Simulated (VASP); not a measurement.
A run of VASP 6.6.1 is set up as follows.

The input INCAR:

```
SYSTEM = CuRu4
ALGO     = Normal         ! electronic algorithm
EDIFF    = 1E-7           ! SCF threshold, eV
ENCUT    = 520            ! plane-wave cutoff, eV
GGA      = PE             ! functional
ISIF     = 2              ! what is computed and relaxed
ISMEAR   = -1             ! smearing method
LASPH    = .TRUE.         ! aspherical terms in the spheres
LCHARG   = .TRUE.         ! write CHGCAR
LELF     = .TRUE.         ! ELF
LREAL    = .FALSE.        ! projectors in reciprocal space
LVHAR    = .TRUE.       
LWAVE    = .FALSE.        ! write WAVECAR
NBANDS   = 42             ! bands
NELM     = 60             ! most SCF steps
PREC     = Accurate       ! precision mode
SIGMA    = 0.05           ! smearing width, eV
```

KPOINTS

```
k-points
0
G
  7 7 7
  0 0 0
```

POSCAR

```
CuRu4
1.0
   -2.5560481600      2.5560481600      2.5560481600
    2.5560481600     -2.5560481600      2.5560481600
    2.5560481600      2.5560481600     -2.5560481600
Cu Ru
1 4
Direct
    0.0000000000      0.0000000000      0.0000000000
    0.0000000000      0.0000000000      0.5000000000
    0.5000000000      0.0000000000      0.0000000000
    0.0000000000      0.5000000000      0.0000000000
    0.5000000000      0.5000000000      0.5000000000
```

Potentials or basis: VASP PAW PBE potentials, release 64 (Cu, Ru_pv).

Launch:

```console
$ cat potpaw_PBE.64/Cu/POTCAR potpaw_PBE.64/Ru_pv/POTCAR > POTCAR
$ mpirun -np 1 vasp_std > vasp.out
```

Question: What does it give for the pressure?

Answer: 55.9 GPa.

Question: Estimate the band gap on the k mesh.

Answer: None (metal or under the smearing width).

Caveat: the pressure on the cell as given is tens of GPa.

The PBE single point behind this (5 atoms in its input) took 77 s on one MPI rank of Intel Xeon Platinum 8259CL (Skylake/Cascade Lake). The host was shared with other jobs.
